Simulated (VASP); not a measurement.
Level of theory: PBE GGA, VASP's PBE PAW potentials (set 64) (plane waves; VASP).

VASP input:

**INCAR**
```
ALGO = Normal   # blocked Davidson
ISMEAR = 0
ENCUT = 400   # plane-wave cut-off (eV)
SIGMA = 0.05   # width (eV)
PREC = Accurate
LASPH = .TRUE.   # aspherical one-centre terms
LWAVE = .FALSE.
EDIFF = 1E-6   # SCF stop (eV)
NELM = 100
LREAL = .FALSE.
GGA = PE   # PBE
LCHARG = .FALSE.
ISIF = 2   # forces and stress, cell fixed
LMAXMIX = 4   # l cut-off of mixed one-centre charges
SYSTEM = Sb
```

**POSCAR**
```
Sb
1.0
  4.0364890000  -2.1981000000   0.0000000000
  4.0364890000   2.1981000000   0.0000000000
  2.8394960000   0.0000000000   3.6141590000
Sb
2
direct
  0.2335000000   0.2335000000   0.2335000000
  0.7665000000   0.7665000000   0.7665000000
```

### KPOINTS
```
Automatic mesh
0
Gamma
1 1 1
0 0 0
```

POTCAR, in this order: Sb (PBE.64 set). Program: vasp_std.

What VASP printed:

OUTCAR:
```
 ion  position               nearest neighbor table
   1  0.233  0.233  0.233-   2 2.97   2 2.97   2 2.97   2 3.42   2 3.42   2 3.42
   2  0.767  0.767  0.767-   1 2.97   1 2.97   1 2.97   1 3.42   1 3.42   1 3.42
  LATTYP: Found a trigonal (rhomboedric) cell.
 ALAT       =     4.5961817911
 COS(alpha) =     0.5425636355
 Subroutine PRICEL returns:
 Original cell was already a primitive cell.
 Subroutine GETGRP returns: Found 12 space group operations
The static configuration has the point symmetry D_3d.
The dynamic configuration has the point symmetry D_3d.
 Subroutine INISYM returns: Found 12 space group operations
 Subroutine IBZKPT returns following result:
 Found      1 irreducible k-points:

 Following reciprocal coordinates:
            Coordinates               Weight
  0.000000  0.000000  0.000000      1.000000
   k-points           NKPTS =      1   k-points in BZ     NKDIM =      1   number of bands    NBANDS=      9
   number of dos      NEDOS =    301   number of ions     NIONS =      2
   total plane-waves  NPLWV =  27000
   dimension x,y,z NGX =    30 NGY =   30 NGZ =   30
   dimension x,y,z NGXF=    60 NGYF=   60 NGZF=   60
   ions per type =               2
   PREC   = accura    normal or accurate (medium, high low for compatibility)
   ISTART =      0    job   : 0-new  1-cont  2-samecut
   ICHARG =      2    charge: 1-file 2-atom 10-const
   ISPIN  =      1    spin polarized calculation?
   LNONCOLLINEAR =      F non collinear calculations
   LSORBIT =      F    spin-orbit coupling
   INIWAV =      1    electr: 0-lowe 1-rand  2-diag
   ENCUT  =  400.0 eV  29.40 Ry    5.42 a.u.   7.50  7.50  7.50*2*pi/ulx,y,z
   NELM   =    100;   NELMIN=  2; NELMDL= -5     # of ELM steps
   EDIFF  = 0.1E-05   stopping-criterion for ELM
   LREAL  =      F    real-space projection
   NLSPLINE    = F    spline interpolate recip. space projectors
   LMAXMIX     =    4 max onsite mixed and CHGCAR
   VOSKOWN=      0    Vosko Wilk Nusair interpolation
   EDIFFG = 0.1E-04   stopping-criterion for IOM
   NSW    =      0    number of steps for IOM
   NBLOCK =      1;   KBLOCK =      1    inner block; outer block
   IBRION =     -1    ionic relax: 0-MD 1-quasi-New 2-CG
   NFREE  =      0    steps in history (QN), initial steepest desc. (CG)
   ISIF   =      2    stress and relaxation
   ISYM   =      2    0-nonsym 1-usesym 2-fastsym
   TEIN   =    0.0    initial temperature
   TEBEG  =    0.0;   TEEND  =   0.0 temperature during run
   SMASS  =  -3.00    Nose mass-parameter (am)
   PSTRESS=    0.0 pullay stress
   NELECT =      10.0000    total number of electrons
   EFERMI =   0.00;   METHOD = LEGACY
   ISMEAR =     0;   SIGMA  =   0.05  broadening in eV -4-tet -1-fermi 0-gaus
   IALGO  =     38    algorithm
   LDIAG  =      T    sub-space diagonalisation (order eigenvalues)
   IMIX   =      4    mixing-type and parameters
     AMIX     =   0.40;   BMIX     =  1.00
     AMIX_MAG =   1.60;   BMIX_MAG =  1.00
     AMIN     =   0.10
   GGA     = PE    functional components
   VOSKOWN =     0    Vosko Wilk Nusair interpolation
   LHFCALC =     F    Hartree Fock is set to
   LHFONE  =     F    Hartree Fock one center treatment
   AEXX    =    0.0000 exact exchange contribution
   IVDW    =     0    specifies the selected vdW correction
   LEPSILON=     F    determine dielectric tensor
   LRPA    =     F    only Hartree local field effects (RPA)
  energy-cutoff  :      400.00
  volume of cell :       64.13
      direct lattice vectors                 reciprocal lattice vectors
     4.036489000 -2.198100000  0.000000000     0.123870027 -0.227469178 -0.097319583
     4.036489000  2.198100000  0.000000000     0.123870027  0.227469178 -0.097319583
     2.839496000  0.000000000  3.614159000     0.000000000  0.000000000  0.276689542
 k-point     1 :   0.0000 0.0000 0.0000  plane waves:    1171
 maximum number of plane-waves:      1171
```

**OSZICAR**
```
       N       E                     dE             d eps       ncg     rms          rms(c)
DAV:   1     0.577901958572E+02    0.57790E+02   -0.35288E+03    18   0.709E+02
DAV:   2     0.114992907319E+01   -0.56640E+02   -0.55791E+02    26   0.108E+02
DAV:   3    -0.551678078316E+00   -0.17016E+01   -0.16993E+01    28   0.277E+01
DAV:   4    -0.554534006080E+00   -0.28559E-02   -0.28559E-02    20   0.136E+00
DAV:   5    -0.554558058376E+00   -0.24052E-04   -0.24052E-04    28   0.146E-01    0.340E+00
DAV:   6    -0.395534986264E+00    0.15902E+00   -0.11465E-01    20   0.210E+00    0.231E+00
DAV:   7    -0.422120544434E+00   -0.26586E-01   -0.28067E-01    19   0.368E+00    0.629E-01
DAV:   8    -0.429227563518E+00   -0.71070E-02   -0.70129E-03    20   0.653E-01    0.614E-02
DAV:   9    -0.429290918690E+00   -0.63355E-04   -0.46321E-04    19   0.159E-01    0.297E-02
DAV:  10    -0.429354226387E+00   -0.63308E-04   -0.17813E-04    20   0.956E-02    0.146E-02
DAV:  11    -0.429353695884E+00    0.53050E-06   -0.10534E-05    19   0.226E-02    0.392E-03
DAV:  12    -0.429355473490E+00   -0.17776E-05   -0.26291E-06    20   0.131E-02    0.190E-03
DAV:  13    -0.429355855049E+00   -0.38156E-06   -0.40559E-07    11   0.486E-03
   1 F= -.42935586E+00 E0= -.42935586E+00  d E =-.251886E-11
```

OUTCAR:
```
------------------------ aborting loop because EDIFF is reached ----------------------------------------
  FORCE on cell =-STRESS in cart. coord.  units (eV):
  Direction    XX          YY          ZZ          XY          YZ          ZX
  --------------------------------------------------------------------------------------
  Total       15.6812916     14.2739892     14.4283603      0.0000000      0.0000000      0.4660864
  in kB      391.7454328    356.5886166    360.4450710      0.0000000      0.0000000     11.6436351
  external PRESSURE =     369.5930401 kB  Pullay stress =       0.0000000 kB
  volume of cell :       64.13
      direct lattice vectors                 reciprocal lattice vectors
     4.036489000 -2.198100000  0.000000000     0.123870027 -0.227469178 -0.097319583
     4.036489000  2.198100000  0.000000000     0.123870027  0.227469178 -0.097319583
     2.839496000  0.000000000  3.614159000     0.000000000  0.000000000  0.276689542
 POSITION                                       TOTAL-FORCE (eV/Angst)
 -----------------------------------------------------------------------------------
      2.54806      0.00000      0.84391         2.272568      0.000000      0.752664
      8.36441      0.00000      2.77025        -2.272568      0.000000     -0.752664
 -----------------------------------------------------------------------------------
    total drift:                               -0.000000      0.000000     -0.000000
  FREE ENERGIE OF THE ION-ELECTRON SYSTEM (eV)
  ---------------------------------------------------
  free  energy   TOTEN  =        -0.4293558550 eV

  energy  without entropy=       -0.4293558550  energy(sigma->0) =       -0.42935586
```
(Selected blocks of OUTCAR.)

The compound is Sb in the a7 structure. The cell was not relaxed at this level. The single k-point at Γ (spacing up to 1.74 per Å, 2π included) is far too few for a two-atom cell of this semimetal. The energy, the large forces and the pressure of about 370 kB are artefacts of that mesh, not properties of Sb, though the SCF loop converged. A dense k-mesh is needed.
